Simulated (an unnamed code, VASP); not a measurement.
# Cross-check of AlN (V_N-V_Al) between VASP and the unnamed code

Aim: how closely do two programs agree when they are given the same cell, functional and k mesh? Of the first pair: The structure shown is the start of the unnamed-code relaxation below; VASP solves that cell, so the two are compared at the walk's first step.

Main program and level: unnamed code; plane waves, with VASP 6.6.1 beside it; r2SCAN.

## 1. The structure

The cell holds 52 atoms: 26 Al and 26 N. Its edges and angles: a = 9.269 Å, b = 9.269 Å, c = 9.269 Å, α = 60.0°, β = 60.0°, γ = 60.0°. It derives from AlN (AlN (F-43m)). Nearest the centre at fractional (0.375, 0.375, 0.542): N32 at 2.37 Å, Al22 at 2.38 Å, Al16 at 2.38 Å, N38 at 2.41 Å, N40 at 2.41 Å, Al14 at 2.42 Å, Al6 at 3.20 Å, Al9 at 3.20 Å. The cell carries charge +2.

As a file:

```
Al N
1.0
     0.00000    6.55419    6.55419
     6.55419    0.00000    6.55419
     6.55419    6.55419    0.00000
Al N
26 26
Direct
  0.99637 0.00636 0.99800
  0.00414 0.00347 0.32971
  0.99772 0.00432 0.66966
  0.00311 0.33495 0.00180
  0.99713 0.33047 0.33976
  0.00481 0.33377 0.66080
  0.00178 0.66032 0.00376
  0.99902 0.66771 0.33860
  0.00483 0.66814 0.66098
  0.33691 0.99675 0.99567
  0.33313 0.00390 0.32723
  0.33795 0.99931 0.66849
  0.33302 0.32764 0.00105
  0.33392 0.32864 0.33169
  0.33451 0.67240 0.99670
  0.33823 0.66462 0.32830
  0.33253 0.67278 0.66576
  0.67150 0.00001 0.99418
  0.66672 0.99611 0.33948
  0.66306 0.99743 0.66663
  0.66327 0.32955 0.00541
  0.66711 0.33775 0.33455
  0.66689 0.33050 0.67280
  0.66096 0.67120 0.00207
  0.67118 0.66923 0.33157
  0.67229 0.66552 0.66167
  0.08098 0.07847 0.08571
  0.08880 0.07805 0.41700
  0.08945 0.08240 0.74920
  0.08622 0.41982 0.08360
  0.08363 0.41114 0.42191
  0.08302 0.42172 0.74436
  0.07966 0.75600 0.08391
  0.08560 0.74911 0.41091
  0.08627 0.74820 0.75421
  0.41144 0.08355 0.08887
  0.41649 0.08032 0.42295
  0.41684 0.08204 0.75585
  0.41720 0.41682 0.08836
  0.42002 0.41216 0.75418
  0.42176 0.74507 0.08125
  0.41499 0.75648 0.41331
  0.41529 0.75498 0.75173
  0.74380 0.08330 0.08688
  0.75253 0.07680 0.41791
  0.74654 0.08391 0.74688
  0.74992 0.41789 0.08805
  0.75604 0.41296 0.41712
  0.75459 0.41629 0.74414
  0.74448 0.74892 0.08817
  0.75539 0.75047 0.41132
  0.74633 0.75073 0.75593
```

## 2. The unnamed code: relaxation, r2SCAN

The unnamed code runs on its PAW soft_1 files.

The two programs are compared at the cell with which this relaxation starts, whose forces are those of its first step.

The input, input.yaml:

```yaml
crystal:
  lattice:
    - [0.0, 6.55418986, 6.55418986]
    - [6.55418986, 0.0, 6.55418986]
    - [6.55418986, 6.55418986, 0.0]
  atoms:
    - { symbol: Al, position: [0.0, 0.0, 0.0] }
    - { symbol: "N", position: [0.08333333, 0.08333333, 0.08333333] }
    - { symbol: Al, position: [0.0, 0.0, 0.33333333] }
    - { symbol: "N", position: [0.08333333, 0.08333333, 0.41666667] }
    - { symbol: Al, position: [0.0, 0.0, 0.66666667] }
    - { symbol: "N", position: [0.08333333, 0.08333333, 0.75] }
    - { symbol: Al, position: [0.0, 0.33333333, 0.0] }
    - { symbol: "N", position: [0.08333333, 0.41666667, 0.08333333] }
    - { symbol: Al, position: [0.0, 0.33333333, 0.33333333] }
    - { symbol: "N", position: [0.08333333, 0.41666667, 0.41666667] }
    - { symbol: Al, position: [0.0, 0.33333333, 0.66666667] }
    - { symbol: "N", position: [0.08333333, 0.41666667, 0.75] }
    - { symbol: Al, position: [0.0, 0.66666667, 0.0] }
    - { symbol: "N", position: [0.08333333, 0.75, 0.08333333] }
    - { symbol: Al, position: [0.0, 0.66666667, 0.33333333] }
    - { symbol: "N", position: [0.08333333, 0.75, 0.41666667] }
    - { symbol: Al, position: [0.0, 0.66666667, 0.66666667] }
    - { symbol: "N", position: [0.08333333, 0.75, 0.75] }
    - { symbol: Al, position: [0.33333333, 0.0, 0.0] }
    - { symbol: "N", position: [0.41666667, 0.08333333, 0.08333333] }
    - { symbol: Al, position: [0.33333333, 0.0, 0.33333333] }
    - { symbol: "N", position: [0.41666667, 0.08333333, 0.41666667] }
    - { symbol: Al, position: [0.33333333, 0.0, 0.66666667] }
    - { symbol: "N", position: [0.41666667, 0.08333333, 0.75] }
    - { symbol: Al, position: [0.33333333, 0.33333333, 0.0] }
    - { symbol: "N", position: [0.41666667, 0.41666667, 0.08333333] }
    - { symbol: Al, position: [0.33333333, 0.33333333, 0.33333333] }
    - { symbol: "N", position: [0.41666667, 0.41666667, 0.75] }
    - { symbol: Al, position: [0.33333333, 0.66666667, 0.0] }
    - { symbol: "N", position: [0.41666667, 0.75, 0.08333333] }
    - { symbol: Al, position: [0.33333333, 0.66666667, 0.33333333] }
    - { symbol: "N", position: [0.41666667, 0.75, 0.41666667] }
    - { symbol: Al, position: [0.33333333, 0.66666667, 0.66666667] }
    - { symbol: "N", position: [0.41666667, 0.75, 0.75] }
    - { symbol: Al, position: [0.66666667, 0.0, 0.0] }
    - { symbol: "N", position: [0.75, 0.08333333, 0.08333333] }
    - { symbol: Al, position: [0.66666667, 0.0, 0.33333333] }
    - { symbol: "N", position: [0.75, 0.08333333, 0.41666667] }
    - { symbol: Al, position: [0.66666667, 0.0, 0.66666667] }
    - { symbol: "N", position: [0.75, 0.08333333, 0.75] }
    - { symbol: Al, position: [0.66666667, 0.33333333, 0.0] }
    - { symbol: "N", position: [0.75, 0.41666667, 0.08333333] }
    - { symbol: Al, position: [0.66666667, 0.33333333, 0.33333333] }
    - { symbol: "N", position: [0.75, 0.41666667, 0.41666667] }
    - { symbol: Al, position: [0.66666667, 0.33333333, 0.66666667] }
    - { symbol: "N", position: [0.75, 0.41666667, 0.75] }
    - { symbol: Al, position: [0.66666667, 0.66666667, 0.0] }
    - { symbol: "N", position: [0.75, 0.75, 0.08333333] }
    - { symbol: Al, position: [0.66666667, 0.66666667, 0.33333333] }
    - { symbol: "N", position: [0.75, 0.75, 0.41666667] }
    - { symbol: Al, position: [0.66666667, 0.66666667, 0.66666667] }
    - { symbol: "N", position: [0.75, 0.75, 0.75] }
  host:
    repeats: [3, 3, 3]
    atoms:
      - { symbol: Al, position: [0.0, 0.0, 0.0] }
      - { symbol: "N", position: [0.25, 0.25, 0.25] }
total_charge: 2
basis:
  ecutwfc: 500
  xc_grid: 2
hamiltonian:
  xc: r2scan
  pseudopotentials: { kind: paw, paw: { folder: soft_1 } }
kpoints:
  mp_grid: { grid: [1, 1, 1], shift: [0.25, 0.25, 0.25] }
magnetization:
  spin_polarized: true
  initial_magnetization: 2
  spin_locking: { lock_magnetization: hard }
scf:
  occupations: { method: fixed }
  max_iter: 80
output:
  forces: true
  charged_corrections:
    epsilon: 4.64
    static_epsilon: 8.51
    defect_position: [0.375, 0.375, 0.541667]
relax:
  f_tol: 0.02
  max_steps: 80
  random_displacement: { amplitude: 0.05, seed: 3568 }
checkpoint:
  write: "../qp2_M2.relax.run"
  compress: false
  write_wavefunctions: true
  write_every: 100000
```

Run with:

```bash
dft run input.yaml --threads 4 --pin off --max-ram 7536MiB --backend cpu --events-out ev --progress --plain --runs-dir out
```

Numbers of over 12 decimals in the logs are rounded to 6 here.

What it wrote:

```text
Warning: This run holds its total moment fixed (magnetization.spin_locking.lock_magnetization: hard) and mixes its density by anderson or broyden (scf.mixing.algorithm, typed or taken by auto). Slabs with a fixed moment have converged under broyden above another state at the same moment, at the default mixing steps and at smaller ones, and under scf.lower_state_search: standard, light or off a state that such a mixer [...]
Engine: dft, aarch64-unknown-linux-gnu
Pseudopotentials: kind: paw
Pseudopotential: Al, paw, valence charge 3, recommended cutoff 500 eV (meta_gga), soft_1/Al.paw
Pseudopotential: N, paw, valence charge 5, recommended cutoff 500 eV (meta_gga), soft_1/N.paw
Functional definition: r2SCAN
  parameter k0 = 0.174
  parameter k1 = 0.065
  parameter a1 = 4.9479
  exchange = r2scan_x(k0 = k0, k1 = k1, a1 = a1)
  correlation = r2scan_c
Crystal: 52 atoms, lattice volume = 563.102 Å³
Basis set: ecut = 500 eV, 14331 PW (Γ), exchange–correlation on 144×144×144 points (8 copies of the dense FFT grid, shifted against one another)
Bands: 156, of which v1, the nominal top of the filled ones, is band 103 counted from 1 (102 counted from 0)
Symmetry: 1 space group operations
k-points: 1
Non-local potential: Al, projectors of the file, l = 0: 2, l = 1: 2, l = 2: 1
Non-local potential: N, projectors of the file, l = 0: 2, l = 1: 2, l = 2: 1
PAW form: soft (Blöchl's): semilocal exchange-correlation on the pseudo side does not see the compensation charge
PAW frozen core: Al, regenerated for the run's functional (the file was generated under x = pbe(κ = 0.804, μ = 0.219515), c = pbe(β = 0.066725))
PAW frozen core: N, regenerated for the run's functional (the file was generated under x = pbe(κ = 0.804, μ = 0.219515), c = pbe(β = 0.066725))
PAW one-centre angular grid: Al, 302 points (default); XC on 160 Gauss nodes
PAW one-centre angular grid: N, 302 points (default); XC on 160 Gauss nodes
Initial density: superposition of atomic densities (chi_scale 0.1, normalization cell, long waves kept (reshape's long-wave potential 0.13 eV rms))
Starting moments: Σ|m| = 2 μB on 52 of 52 sites
Initial wavefunctions: pseudopotential atomic-orbital guess
Functional: x = r2scan, c = r2scan; τ floored in thin density (d = 2e-4 eV/Å³)
SCF iter   1: F=—  HF=-24176.646052 eV  |F-HF|=—  |Δ(HF+E_count)|=         —  Δρ=7.37e-2 (↑7.23e-2 ↓7.37e-2)  dr2=1.52e2  dr2_τ=3.80e0  dr2_m=9.41e-1  M=2.000 μB ∫|m|=2.026 μB  β_m=1.20  ethr=3.10e-3  ⟨swp⟩=5.0  Hψ=1028  notcnv=0  defer=100
preconditioner: auto → Resta (q_TF=auto, 2.307 Å⁻¹)  ε∞=3.3  [insulator: Δε(μ)=1.071 eV  Ē_g=14.932 eV  n_scr=112 (ndim 8)  ℏωp=22.5 eV  f_vac=0.000  ε∞_Penn≈3.3]
spin=Collinear: Resta preconditioning applied to the charge; magnetization (m = ρ↑ − ρ↓) channel mixes plain (no charge-response kernel on spin).
SCF iter   2: F=—  HF=-24146.256289 eV  |F-HF|=—  |Δ(HF+E_count)|=    3.04e1  Δρ=3.66e-2 (↑3.66e-2 ↓3.63e-2)  dr2=4.11e1  dr2_τ=3.27e-1  dr2_m=5.48e-3  M=2.000 μB ∫|m|=2.246 μB  β_m=1.20  ethr=3.10e-3  ⟨swp⟩=3.0  Hψ=548  notcnv=0  defer=101  κ⁻¹=1.0e0(r=1)
SCF iter   3: F=—  HF=-24140.775122 eV  |F-HF|=—  |Δ(HF+E_count)|=    5.48e0  Δρ=1.90e-2 (↑1.85e-2 ↓1.90e-2)  dr2=5.55e0  dr2_τ=5.67e-2  dr2_m=2.06e-2  M=2.000 μB ∫|m|=2.623 μB  β_m=1.20  ethr=3.10e-3  ⟨swp⟩=3.0  Hψ=490  notcnv=0  defer=101  κ⁻¹=8.6e-2(r=2)
SCF iter   4: F=—  HF=-24141.130537 eV  |F-HF|=—  |Δ(HF+E_count)|=   3.55e-1  Δρ=1.37e-2 (↑1.34e-2 ↓1.37e-2)  dr2=2.33e0  dr2_τ=3.38e-2  dr2_m=1.82e-2  M=2.000 μB ∫|m|=3.098 μB  β_m=1.20  ethr=2.69e-3  ⟨swp⟩=2.0  Hψ=319  notcnv=0  defer=102  κ⁻¹=1.7e-2(r=3)
SCF iter   5: F=—  HF=-24141.447355 eV  |F-HF|=—  |Δ(HF+E_count)|=   3.17e-1  Δρ=7.05e-3 (↑6.49e-3 ↓7.05e-3)  dr2=7.70e-1  dr2_τ=1.11e-2  dr2_m=6.11e-3  M=2.000 μB ∫|m|=3.920 μB  β_m=1.20  ethr=1.13e-3  ⟨swp⟩=2.5  Hψ=433  notcnv=0  defer=102  κ⁻¹=7.2e-3(r=4)
SCF iter   6: F=—  HF=-24141.345345 eV  |F-HF|=—  |Δ(HF+E_count)|=   1.02e-1  Δρ=2.74e-3 (↑2.74e-3 ↓1.97e-3)  dr2=9.98e-2  dr2_τ=1.02e-2  dr2_m=1.33e-2  M=2.000 μB ∫|m|=4.161 μB  β_m=1.20  ethr=3.74e-4  ⟨swp⟩=3.0  Hψ=383  notcnv=0  defer=101  κ⁻¹=9.2e-4(r=5)
SCF iter   7: F=—  HF=-24141.551711 eV  |F-HF|=—  |Δ(HF+E_count)|=   2.06e-1  Δρ=7.72e-3 (↑1.20e-3 ↓7.72e-3)  dr2=8.24e-1  dr2_τ=7.65e-3  dr2_m=7.12e-2  M=2.000 μB ∫|m|=4.106 μB  β_m=1.20  ethr=4.84e-5  ⟨swp⟩=3.5  Hψ=538  notcnv=0  defer=102  κ⁻¹=9.2e-4(r=6)
[...]
atom  39  Al     0.00123958     0.00020032    -0.00128107
  atom  40  N      0.00085349    -0.00090573     0.00129642
  atom  41  Al    -0.00062601    -0.00164873    -0.00278465
  atom  42  N     -0.00106697     0.00082983     0.00245354
  atom  43  Al     0.00049851     0.00036754    -0.00055848
  atom  44  N      0.00101470    -0.00081157    -0.00088641
  atom  45  Al    -0.00314148     0.00105523     0.00207368
  atom  46  N      0.00008979    -0.00257187    -0.00108509
  atom  47  Al    -0.00080541     0.00038188    -0.00009039
  atom  48  N      0.00035257    -0.00036281     0.00191785
  atom  49  Al    -0.00036590     0.00021824    -0.00096424
  atom  50  N     -0.00089096    -0.00161242    -0.00076711
  atom  51  Al    -0.00102931    -0.00161370    -0.00143717
  atom  52  N      0.00088086    -0.00030234     0.00352931
  max |Σ_I F_I| component: 1.88e-2 eV/Å
--- Charged-cell corrections in eV (Makov–Payne, q = +2.000 e, ε = 8.510) ---
  F (periodic)     = -24144.923809  (uncorrected; the corrections below are reported, never added to it)
  E_corr1          = +1.183667  (monopole, q²α_M/2εL)
  F Makov-Payne    = -24143.740142  (F + E_corr1; no measured alignment; for a localised charge, not one spread in a band: unchecked)
  no potential alignment in this run, which stands beside a crystal: run the host's input off dft write-host-input, and read the two finished runs by dft place-levels (neither reads a slab, a wire or a sheet, whose cell leaves a vacuum)
--- Band table (eV) ---
  k-point 0 ↑: bands = [... 99 lower, 5.9236, 6.1010, 6.1124, 6.1723, 6.4253, 8.6359, 11.0270, 11.2360, ... 49 higher]
  k-point 0 ↓: bands = [... 99 lower, 6.1665, 6.2139, 6.7012, 7.9891, 8.2199, 8.7311, 11.0437, 11.2500, ... 49 higher]
--- Relaxed structure (8 steps of the walk, 7 accepted, 0 SCFs on fresh bases) ---
  F+E_penalty+E_count = -24144.92380901 eV   max|allowed force component| = 6.318e-3 eV/Å
  atoms:
    - { symbol: Al, position: [0.000369444, -0.000563933, -0.000242229] }
    - { symbol: N, position: [0.083688, 0.082741, 0.085287] }
    - { symbol: Al, position: [0.00101192, 5.788978140231003e-5, 0.333018] }
    - { symbol: N, position: [0.084321, 0.083353, 0.417069] }
    - { symbol: Al, position: [0.00014794, -0.000792692, 0.668983] }
    - { symbol: N, position: [0.083750, 0.082835, 0.750482] }
    - { symbol: Al, position: [0.00630558, 0.331587, -0.00276391] }
    - { symbol: N, position: [0.083295, 0.415982, 0.085739] }
    - { symbol: Al, position: [0.000718205, 0.332870, 0.333540] }
    - { symbol: N, position: [0.083092, 0.417057, 0.418401] }
    - { symbol: Al, position: [0.000451649, 0.329944, 0.669480] }
    - { symbol: N, position: [0.059407, 0.425971, 0.756997] }
    - { symbol: Al, position: [0.000199256, 0.667365, -0.000223806] }
    - { symbol: N, position: [0.083783, 0.749594, 0.084551] }
    - { symbol: Al, position: [-0.00101673, 0.667890, 0.332199] }
    - { symbol: N, position: [0.083313, 0.749452, 0.417760] }
    - { symbol: Al, position: [0.00107686, 0.667895, 0.668495] }
    - { symbol: N, position: [0.083567, 0.751136, 0.750369] }
    - { symbol: Al, position: [0.332540, 0.00536235, -0.00278753] }
    - { symbol: N, position: [0.416928, 0.082358, 0.085730] }
    - { symbol: Al, position: [0.333830, -0.000225281, 0.333523] }
    - { symbol: N, position: [0.418024, 0.082134, 0.418388] }
    - { symbol: Al, position: [0.330865, -0.000449063, 0.669481] }
    - { symbol: N, position: [0.426879, 0.058549, 0.756968] }
    - { symbol: Al, position: [0.331874, 0.330942, -0.000721764] }
    - { symbol: N, position: [0.417513, 0.416569, 0.086642] }
    - { symbol: Al, position: [0.317504, 0.316547, 0.320266] }
    - { symbol: N, position: [0.427874, 0.426938, 0.758989] }
    - { symbol: Al, position: [0.331789, 0.667645, -0.000212215] }
    - { symbol: N, position: [0.417883, 0.747017, 0.085769] }
    - { symbol: Al, position: [0.317937, 0.712623, 0.319420] }
    - { symbol: N, position: [0.418044, 0.748980, 0.418259] }
    - { symbol: Al, position: [0.330139, 0.669204, 0.668878] }
    - { symbol: N, position: [0.417108, 0.749462, 0.751449] }
    - { symbol: Al, position: [0.668314, -0.000737561, -0.000232112] }
    - { symbol: N, position: [0.750533, 0.082858, 0.084544] }
    - { symbol: Al, position: [0.668849, -0.00195934, 0.332182] }
    - { symbol: N, position: [0.750426, 0.082339, 0.417764] }
    - { symbol: Al, position: [0.668805, 0.000154596, 0.668504] }
    - { symbol: N, position: [0.752079, 0.082637, 0.750362] }
    - { symbol: Al, position: [0.668579, 0.330856, -0.000211054] }
    - { symbol: N, position: [0.747969, 0.416919, 0.085792] }
    - { symbol: Al, position: [0.713579, 0.316970, 0.319435] }
    - { symbol: N, position: [0.749944, 0.417075, 0.418272] }
    - { symbol: Al, position: [0.670130, 0.329213, 0.668884] }
    - { symbol: N, position: [0.750376, 0.416199, 0.751451] }
    - { symbol: Al, position: [0.668563, 0.667611, -0.000364014] }
    - { symbol: N, position: [0.750499, 0.749553, 0.084554] }
    - { symbol: Al, position: [0.668863, 0.667902, 0.332113] }
    - { symbol: N, position: [0.750466, 0.749517, 0.418141] }
    - { symbol: Al, position: [0.666707, 0.665795, 0.668414] }
    - { symbol: N, position: [0.750485, 0.749547, 0.751245] }
```

Run time: 5.2 min. Hardware: 4 threads of Arm Neoverse N1, shared host; peak memory 1.7 GiB.

(Part 1 of 2 ends here.)

[Lines on the potential files, build, host, timing and source positions are cut from VASP's logs without a mark.]

[Logs are printed without paths, hosts, clocks, repeated set-up lines and the standing remarks that a program may print on its own settings, such as how far it seeks lower states.]

[Hosts, paths, dates, database ids (printed as entryN), source tags and the programs' standing remarks are cut or masked in the printed files.]

[VASP runs that did not converge can be left out without a line of their own.]
